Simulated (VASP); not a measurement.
Computed with PBE GGA with spin-orbit coupling, VASP's PBE PAW potentials (set 64) (plane waves; VASP).

VASP input:

**POSCAR**
```
MnAs
1
    1.8231376022    -3.1577664841    -0.0000000000
    1.8231376022     3.1577664841    -0.0000000000
    0.0000000000     0.0000000000     5.4965676850
Mn As
2 2
Direct
  0.0000000000   0.0000000000   0.5000000000
  0.0000000000   0.0000000000   1.0000000000
  0.3333330000   0.6666670000   0.2500000000
  0.6666670000   0.3333330000   0.7500000000
```

KPOINTS:
```
kpoints
0
Gamma
11 11 6
0 0 0
```

### INCAR
```
ALGO = Normal
EDIFF = 1E-7
ENCUT = 400
GGA = PE
GGA_COMPAT = .False.
ICHARG = 11
ISMEAR = -5
ISYM = 2
LASPH = .True.
LCHARG = .False.
LMAXMIX = 4
LORBIT = 11
LORBMOM = .True.
LREAL = .False.
LSORBIT = .True.
LWAVE = .False.
MAGMOM = 2*0 2.9 2*0 2.9 2*0 -0.1 2*0 -0.1
NBANDS = 50
NELM = 100
PREC = Accurate
SAXIS = 0 0 1
SYSTEM = MnAs
```

POTCAR, in this order: Mn_pv As (PBE.64 set). Program: vasp_ncl. Read from the step before: CHGCAR.

The resulting files:

File OUTCAR:
```
 ion  position               nearest neighbor table
   1  0.000  0.000  0.500-   3 2.51   4 2.51   4 2.51   3 2.51   4 2.51   3 2.51   2 2.75   2 2.75
  LATTYP: Found a hexagonal cell.
 ALAT       =     3.6462747955
 C/A-ratio  =     1.5074474616
 Subroutine PRICEL returns:
 Original cell was already a primitive cell.
 Subroutine GETGRP returns: Found 24 space group operations
The static configuration has the point symmetry D_3d.
 The point group associated with its full space group is D_6h.
The dynamic configuration has the point symmetry D_3d.
 Subroutine GETGRP returns: Found 12 space group operations
The overall configuration has the point symmetry S_6 .
 The point group associated with its full space group is C_6h.
 Subroutine INISYM returns: Found 12 space group operations
 Subroutine IBZKPT returns following result:
 Found     84 irreducible k-points:

 Following reciprocal coordinates:
            Coordinates               Weight
  0.000000  0.000000  0.000000      1.000000
  0.090909  0.000000  0.000000      6.000000
  0.181818  0.000000  0.000000      6.000000
  0.272727  0.000000  0.000000      6.000000
  0.363636  0.000000  0.000000      6.000000
...
```

OSZICAR:
```
       N       E                     dE             d eps       ncg     rms          rms(c)
DAV:   1     0.349422593343E+03    0.34942E+03   -0.17260E+04  9528   0.134E+03
DAV:   2    -0.821051776028E+00   -0.35024E+03   -0.33385E+03  8720   0.411E+02
DAV:   3    -0.274134655283E+02   -0.26592E+02   -0.25313E+02  9744   0.122E+02
DAV:   4    -0.283133040351E+02   -0.89984E+00   -0.89359E+00  8942   0.200E+01
DAV:   5    -0.283242978547E+02   -0.10994E-01   -0.11001E-01  9274   0.267E+00
DAV:   6    -0.283245729540E+02   -0.27510E-03   -0.27544E-03  9042   0.436E-01
DAV:   7    -0.283245842073E+02   -0.11253E-04   -0.11269E-04  9534   0.871E-02
DAV:   8    -0.283245847637E+02   -0.55640E-06   -0.55712E-06  9110   0.184E-02
DAV:   9    -0.283245847949E+02   -0.31102E-07   -0.30967E-07  7602   0.418E-03
   1 F= -.28324585E+02 E0= -.28324585E+02  d E =0.000000E+00  mag=     0.0000     0.0000     5.5733
```

OUTCAR:
```



 magnetization (x)

# of ion       s       p       d       tot
------------------------------------------
    1        0.000   0.000  -0.000  -0.000
    2       -0.000   0.000   0.000  -0.000
    3        0.000   0.000   0.000   0.000
    4        0.000   0.000   0.000   0.000
--------------------------------------------------
tot         -0.000   0.000  -0.000  -0.000

 magnetization (y)

# of ion       s       p       d       tot
------------------------------------------
    1       -0.000   0.000   0.000   0.000
    2        0.000  -0.000  -0.000  -0.000
    3       -0.000   0.000  -0.000   0.000
    4       -0.000   0.000   0.000   0.000
--------------------------------------------------
tot          0.000   0.000  -0.000   0.000

 magnetization (z)

# of ion       s       p       d       tot
------------------------------------------
    1        0.031   0.024   2.803   2.858
    2        0.031   0.024   2.803   2.858
    3       -0.001  -0.125   0.007  -0.119
    4       -0.001  -0.125   0.007  -0.119
--------------------------------------------------
tot          0.059  -0.202   5.620   5.476

 orbital moment (x)

 # of ion     p       d       tot
 ----------------------------------------
  1         0.000   0.000   0.000
  2         0.000  -0.000  -0.000
  3        -0.000   0.000   0.000
  4         0.000   0.000   0.000

 orbital moment (y)

 # of ion     p       d       tot
 ----------------------------------------
  1         0.000   0.000   0.000
  2        -0.000  -0.000  -0.000
  3        -0.000  -0.000  -0.000
  4        -0.000   0.000   0.000

 orbital moment (z)

 # of ion     p       d       tot
 ----------------------------------------
  1        -0.001   0.022   0.022
  2        -0.001   0.022   0.022
  3        -0.000  -0.001  -0.001
  4        -0.000  -0.001  -0.001

 Ion:    1  E_soc:     -0.0283033

 Ion:    2  E_soc:     -0.0283033

 Ion:    3  E_soc:     -0.0242780

 Ion:    4  E_soc:     -0.0242780
```
(Selected blocks of OUTCAR.)

File OUTCAR:
```
 val. band max:        7.5659302903   @ k =   0.1818   0.0000   0.3333

 cond. band min:       7.4521518460   @ k =   0.1818   0.1818   0.5000



 k-point     1 :       0.0000    0.0000    0.0000
  band No.  band energies     occupation
      1     -42.7034      1.00000
      2     -42.6923      1.00000
      3     -42.1322      1.00000
      4     -42.0005      1.00000
      5     -41.7785      1.00000
      6     -41.7628      1.00000
      7     -39.3884      1.00000
      8     -39.3807      1.00000
      9     -39.0328      1.00000
     10     -38.8746      1.00000
     11     -38.7012      1.00000
     12     -38.6827      1.00000
     13      -6.0834      1.00000
     14      -6.0801      1.00000
     15      -3.3091      1.00000
     16      -3.1766      1.00000
     17       0.7708      1.00000
     18       1.1737      1.00000
     19       3.1869      1.00000
     20       3.2310      1.00000
     21       4.0690      1.00000
     22       4.3074      1.00000
     23       4.4052      1.00000
     24       4.6454      1.00000
     25       4.6458      1.00000
     26       4.8897      1.00000
     27       4.9725      1.00000
     28       5.9420      1.00000
     29       6.0037      1.00000
     30       6.1225      1.00000
     31       7.1278      1.00000
     32       7.1355      1.00000
     33       7.3325      1.00000
     34       7.3941      1.00000
     35       7.5152      1.00000
     36       7.9573     -0.04149
     37       8.0054      0.00000
     38       8.2514      0.00000
     39       8.2967      0.00000
     40       8.7329      0.00000
     41       8.7687      0.00000
     42       9.2346      0.00000
     43       9.3696      0.00000
     44      10.1839      0.00000
     45      10.7097      0.00000
     46      10.8423      0.00000
     47      11.4447      0.00000
     48      11.4966      0.00000
     49      12.0445      0.00000
     50      12.1237      0.00000

 k-point     2 :       0.0909    0.0000    0.0000
...
```

The density is held fixed in this step, so its stress has no physical meaning, and its total energy is of use only in differences between spin axes at the same density, which estimate the magnetic anisotropy (force theorem). Moments are given in the frame of SAXIS.

The compound is MnAs in the NiAs type structure. It was relaxed first, which changed the volume by -7 %.
